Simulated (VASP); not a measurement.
# Si: single point with PBEsol

Si:

```
Si
1.0
     3.68429    0.00000    0.00000
    -1.84214    3.19068    0.00000
     0.00000    0.00000    4.20019
Si
4
Direct
  0.00000 0.00000 0.25000
  0.00000 0.00000 0.75000
  0.33333 0.66667 0.25000
  0.66667 0.33333 0.75000
```

```json
{
  "Program": "VASP 6.6.1",
  "Task": "single point",
  "Functional": "PBEsol",
  "Potentials or basis": "VASP PAW PBE potentials, release 64 (Si)",
  "Cutoff": "520 eV",
  "k mesh": "12 × 12 × 4",
  "Occupations": "fermi-dirac, width 0.05 eV",
  "Spin": "no spin polarisation",
  "Dipole correction": "no",
  "Further INCAR settings": "ALGO = Normal; EDIFF = 1e-06; NBANDS = 16"
}
```

The pressure is 69.3 GPa and the band gap on the k mesh is zero (band 8 reaches 14.17 eV, above the bottom of band 9 at 9.72 eV).

Stress tensor (GPa, compression positive):
```
69.35  0.00  0.00
 0.00 69.35  0.00
 0.00  0.00 69.27
```

Levels at points of the mesh, in eV from the Fermi level:
| k point | band 4 | band 5 | band 6 | band 7 | band 8 | band 9 | band 10 | band 11 | band 12 | band 13 |
| --- | --- | --- | --- | --- | --- | --- | --- | --- | --- | --- |
| (0.00, 0.00, 0.00) | -4.21 | -4.21 | -2.29 | -2.29 | -1.64 | 2.05 | 3.04 | 3.04 | 3.22 | 4.89 |
| (0.50, 0.00, 0.00) | -6.04 | -5.98 | -5.12 | -3.31 | -2.30 | -0.46 | 2.49 | 2.58 | 4.64 | 7.30 |
| (0.00, 0.00, 0.50) | -2.75 | -2.75 | -2.75 | -0.87 | -0.87 | 0.80 | 0.80 | 0.80 | 0.80 | 1.82 |
| (0.50, 0.00, 0.50) | -9.72 | -4.57 | -4.57 | -2.29 | -2.29 | 2.84 | 2.84 | 5.87 | 5.87 | 7.97 |

It took 25 s on 1 thread of AMD EPYC 7R13 Processor (Zen 3), on a shared host, peak memory 0.14 GiB.

Caveat: the k points lie up to 0.37 Å⁻¹ apart; the PAW data sets were made with another functional, which shifts forces and pressure a little.
